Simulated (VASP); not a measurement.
Calculation: PBE GGA, VASP's PBE PAW potentials (set 64) (plane waves; VASP).

VASP ran on this input.

**KPOINTS**
```
Automatic mesh
0
Gamma
6 6 6
0 0 0
```

POSCAR:
```
CaB6
1
    3.9993749024     0.0000000000     0.0000000000
    0.0000000000     3.9993749024     0.0000000000
    0.0000000000     0.0000000000     3.9993749024
Ca B
1 6
Direct
  0.0000000000   0.0000000000   0.0000000000
  0.8001188624   0.5000000000   0.5000000000
  0.5000000000   0.1998811376   0.5000000000
  0.5000000000   0.8001188624   0.5000000000
  0.1998811376   0.5000000000   0.5000000000
  0.5000000000   0.5000000000   0.8001188624
  0.5000000000   0.5000000000   0.1998811376
```

### INCAR
```
! general
SYSTEM  = CaB6
PREC    = Accurate
ENCUT   = 620
LREAL   = .FALSE.
LASPH   = .TRUE.   ! aspherical one-centre terms

! electronic loop
EDIFF   = 1E-6   ! SCF stop (eV)
NELM    = 100
ALGO    = Normal

! smearing
ISMEAR  = 0   ! Gaussian
SIGMA   = 0.05   ! width (eV)

! functional
GGA     = PE   ! PBE

! ions
IBRION  = 2
NSW     = 40
ISIF    = 3   ! ions, shape and volume
EDIFFG  = -0.02   ! ionic stop
PSTRESS = 300

! output
LWAVE   = .FALSE.
LCHARG  = .FALSE.
```

POTCAR, in this order: Ca_sv B (PBE.64 set). Program: vasp_std.

The run wrote:

File OSZICAR:
```
       N       E                     dE             d eps       ncg     rms          rms(c)
DAV:   1     0.189815726703E+03    0.18982E+03   -0.15392E+04   720   0.171E+03
DAV:   2    -0.432011775154E+02   -0.23302E+03   -0.22600E+03  1004   0.365E+02
DAV:   3    -0.504971088949E+02   -0.72959E+01   -0.71681E+01  1120   0.665E+01
DAV:   4    -0.506499525121E+02   -0.15284E+00   -0.15268E+00  1102   0.758E+00
DAV:   5    -0.506524524748E+02   -0.25000E-02   -0.24995E-02  1036   0.801E-01    0.110E+01
DAV:   6    -0.455029236879E+02    0.51495E+01   -0.85260E+00   916   0.191E+01    0.567E+00
DAV:   7    -0.446054149589E+02    0.89751E+00   -0.59288E+00   948   0.121E+01    0.169E+00
DAV:   8    -0.446312507432E+02   -0.25836E-01   -0.10709E+00  1002   0.660E+00    0.922E-01
DAV:   9    -0.445937005952E+02    0.37550E-01   -0.14150E-01   964   0.217E+00    0.210E-01
DAV:  10    -0.445940705181E+02   -0.36992E-03   -0.29046E-02  1132   0.892E-01    0.148E-01
DAV:  11    -0.445940505639E+02    0.19954E-04   -0.19222E-03   962   0.315E-01    0.688E-02
DAV:  12    -0.445940170728E+02    0.33491E-04   -0.28888E-04  1004   0.118E-01    0.250E-02
DAV:  13    -0.445940135755E+02    0.34973E-05   -0.12721E-04   966   0.701E-02    0.741E-03
DAV:  14    -0.445940128286E+02    0.74695E-06   -0.85661E-06   910   0.223E-02
   1 F= -.32615938E+02 E0= -.32615831E+02  d E =-.326159E+02
       N       E                     dE             d eps       ncg     rms          rms(c)
DAV:   1    -0.441311711382E+02    0.46284E+00   -0.17244E+01   836   0.404E+01    0.424E+00
DAV:   2    -0.437394759872E+02    0.39170E+00   -0.10323E+00   868   0.959E+00    0.223E+00
DAV:   3    -0.436229687218E+02    0.11651E+00   -0.64888E-01  1170   0.623E+00    0.504E-01
DAV:   4    -0.436245834365E+02   -0.16147E-02   -0.38355E-02   956   0.170E+00    0.234E-01
DAV:   5    -0.436285391574E+02   -0.39557E-02   -0.53982E-03  1194   0.470E-01    0.653E-02
DAV:   6    -0.436288093302E+02   -0.27017E-03   -0.29883E-04  1224   0.107E-01    0.455E-02
DAV:   7    -0.436289335050E+02   -0.12417E-03   -0.16079E-04  1148   0.758E-02    0.109E-02
DAV:   8    -0.436289371929E+02   -0.36878E-05   -0.39103E-06   842   0.168E-02    0.167E-03
DAV:   9    -0.436289365833E+02    0.60955E-06   -0.36742E-07   552   0.495E-03
   2 F= -.32616453E+02 E0= -.32615964E+02  d E =-.514568E-03
       N       E                     dE             d eps       ncg     rms          rms(c)
DAV:   1    -0.443040116553E+02   -0.67507E+00   -0.43138E+00   944   0.208E+01    0.202E+00
DAV:   2    -0.442150338452E+02    0.88978E-01   -0.26459E-01   960   0.464E+00    0.113E+00
DAV:   3    -0.441852431102E+02    0.29791E-01   -0.18988E-01  1198   0.323E+00    0.362E-01
DAV:   4    -0.441846393828E+02    0.60373E-03   -0.95800E-03   972   0.945E-01    0.141E-01
DAV:   5    -0.441856650264E+02   -0.10256E-02   -0.15116E-03  1024   0.273E-01    0.185E-02
DAV:   6    -0.441856681957E+02   -0.31694E-05   -0.12574E-04  1054   0.766E-02    0.272E-02
DAV:   7    -0.441856867055E+02   -0.18510E-04   -0.31690E-05  1170   0.358E-02    0.873E-03
DAV:   8    -0.441856847340E+02    0.19715E-05   -0.13999E-06   716   0.113E-02    0.914E-04
DAV:   9    -0.441856848348E+02   -0.10079E-06   -0.19171E-07   464   0.447E-03
   3 F= -.32701604E+02 E0= -.32701398E+02  d E =-.856659E-01
       N       E                     dE             d eps       ncg     rms          rms(c)
DAV:   1    -0.441498912524E+02    0.35793E-01   -0.11205E+00   734   0.669E+00    0.477E-01
DAV:   2    -0.441400452820E+02    0.98460E-02   -0.38086E-02  1002   0.135E+00    0.218E-01
DAV:   3    -0.441383808504E+02    0.16644E-02   -0.10885E-02   752   0.602E-01    0.495E-02
DAV:   4    -0.441383810528E+02   -0.20243E-06   -0.12230E-03   960   0.234E-01    0.334E-02
DAV:   5    -0.441383705313E+02    0.10522E-04   -0.22713E-04  1066   0.917E-02    0.129E-02
DAV:   6    -0.441383695729E+02    0.95839E-06   -0.29232E-05   908   0.412E-02    0.403E-03
DAV:   7    -0.441383705291E+02   -0.95617E-06   -0.12722E-06   566   0.892E-03
   4 F= -.32690816E+02 E0= -.32690198E+02  d E =0.107875E-01
       N       E                     dE             d eps       ncg     rms          rms(c)
DAV:   1    -0.441839730024E+02   -0.45603E-01   -0.60469E-01   734   0.491E+00    0.353E-01
DAV:   2    -0.441785440889E+02    0.54289E-02   -0.20948E-02  1000   0.100E+00    0.161E-01
DAV:   3    -0.441776176064E+02    0.92648E-03   -0.62548E-03   764   0.450E-01    0.372E-02
DAV:   4    -0.441776111481E+02    0.64583E-05   -0.66934E-04   920   0.174E-01    0.242E-02
DAV:   5    -0.441776035756E+02    0.75725E-05   -0.11690E-04  1102   0.668E-02    0.924E-03
DAV:   6    -0.441776006251E+02    0.29504E-05   -0.15027E-05   918   0.296E-02    0.294E-03
DAV:   7    -0.441776002166E+02    0.40851E-06   -0.54289E-07   496   0.633E-03
   5 F= -.32703268E+02 E0= -.32702801E+02  d E =-.166416E-02
```

OUTCAR:
```
------------------------ aborting loop because EDIFF is reached ----------------------------------------
  FORCE on cell =-STRESS in cart. coord.  units (eV):
  Direction    XX          YY          ZZ          XY          YZ          ZX
  --------------------------------------------------------------------------------------
  Total       11.4479264     11.4479264     11.4479264      0.0000000     -0.0000000      0.0000000
  in kB      299.3096128    299.3096128    299.3096128      0.0000000     -0.0000000      0.0000000
  external PRESSURE =      -0.6903872 kB  Pullay stress =     300.0000000 kB
  volume of cell :       61.28
      direct lattice vectors                 reciprocal lattice vectors
     3.942504966  0.000000000  0.000000000     0.253645844  0.000000000  0.000000000
    -0.000000000  3.942504966  0.000000000    -0.000000000  0.253645844  0.000000000
    -0.000000000 -0.000000000  3.942504966    -0.000000000 -0.000000000  0.253645844
 POSITION                                       TOTAL-FORCE (eV/Angst)
 -----------------------------------------------------------------------------------
     -0.00000     -0.00000      3.94250        -0.000000      0.000000      0.000000
      3.15703      1.97125      1.97125        -0.004623      0.000000     -0.000000
      1.97125      0.78548      1.97125        -0.000000      0.004623      0.000000
      1.97125      3.15703      1.97125         0.000000     -0.004623     -0.000000
      0.78548      1.97125      1.97125         0.004623      0.000000      0.000000
      1.97125      1.97125      3.15703         0.000000      0.000000     -0.004623
      1.97125      1.97125      0.78548        -0.000000      0.000000      0.004623
 -----------------------------------------------------------------------------------
    total drift:                                0.000000     -0.000000      0.000000
  FREE ENERGIE OF THE ION-ELECTRON SYSTEM (eV)
  ---------------------------------------------------
  free  energy   TOTEN  =       -44.1776002166 eV

  energy  without entropy=      -44.1766661617  energy(sigma->0) =      -44.17713319
  enthalpy is  TOTEN    =       -32.7032680076 eV   P V=       11.4743322090

 reached required accuracy - stopping structural energy minimisation
```
(Selected blocks of OUTCAR.)

**CONTCAR**
```
CaB6
   1.00000000000000
     3.9425049664023475    0.0000000000000000    0.0000000000000000
    -0.0000000000000000    3.9425049664023475    0.0000000000000000
    -0.0000000000000000   -0.0000000000000000    3.9425049664023475
  Ca              B
     1     6
Direct
     0.0000000000000000    0.0000000000000000    1.0000000000000000
     0.8007674105540850    0.5000000000000000    0.5000000000000000
     0.5000000000000000    0.1992325894459152    0.5000000000000000
     0.5000000000000000    0.8007674105540850    0.5000000000000000
     0.1992325894459152    0.5000000000000000    0.5000000000000000
     0.5000000000000000    0.5000000000000000    0.8007674105540850
     0.5000000000000000    0.5000000000000000    0.1992325894459152
```

### OUTCAR
```
 val. band max:        5.7367760287   @ k =   0.3333   0.0000   0.0000

 cond. band min:       5.8090730611   @ k =   0.3333   0.0000   0.0000


 Fermi energy:         5.7728680675

 k-point     1 :       0.0000    0.0000    0.0000
  band No.  band energies     occupation
      1     -34.9014      2.00000
      2     -15.9272      2.00000
      3     -15.9272      2.00000
      4     -15.9272      2.00000
      5      -9.6637      2.00000
      6      -1.8903      2.00000
      7      -1.2701      2.00000
      8      -1.2701      2.00000
      9      -1.2701      2.00000
     10       0.1090      2.00000
     11       0.1090      2.00000
     12       5.3880      2.00000
     13       5.3880      2.00000
     14       5.3880      2.00000
     15       8.6054      0.00000
     16       8.6054      0.00000
     17       8.6054      0.00000
     18       9.4027      0.00000

 k-point     2 :       0.1667    0.0000    0.0000
  band No.  band energies     occupation
      1     -34.9001      2.00000
      2     -15.9583      2.00000
      3     -15.9235      2.00000
      4     -15.9235      2.00000
      5      -9.5549      2.00000
      6      -2.8788      2.00000
      7      -1.1778      2.00000
      8      -1.1778      2.00000
      9      -1.1584      2.00000
     10       0.2204      2.00000
     11       1.2986      2.00000
     12       4.5870      2.00000
     13       4.5870      2.00000
     14       5.4945      2.00000
     15       7.1451      0.00000
     16       9.4340      0.00000
     17       9.4340      0.00000
     18       9.6345      0.00000

 k-point     3 :       0.3333    0.0000    0.0000
  band No.  band energies     occupation
      1     -34.8975      2.00000
      2     -16.0193      2.00000
      3     -15.9163      2.00000
      4     -15.9163      2.00000
      5      -9.3137      2.00000
      6      -3.9998      2.00000
      7      -1.0003      2.00000
      8      -0.9643      2.00000
      9      -0.9643      2.00000
...
```

Energy and stress use the plane-wave basis of the starting cell. The band edges are taken from the points of the 6×6×6 mesh alone. The two bands approach each other quickly along Γ–X and may cross between these points, so the small gap in the log doesn't show that the compound is a semiconductor at this pressure.

The compound is CaB6 in the cab6 structure. This run relaxes it under an external pressure of 30 GPa. Symmetry was kept, so distortions that lower it aren't found.
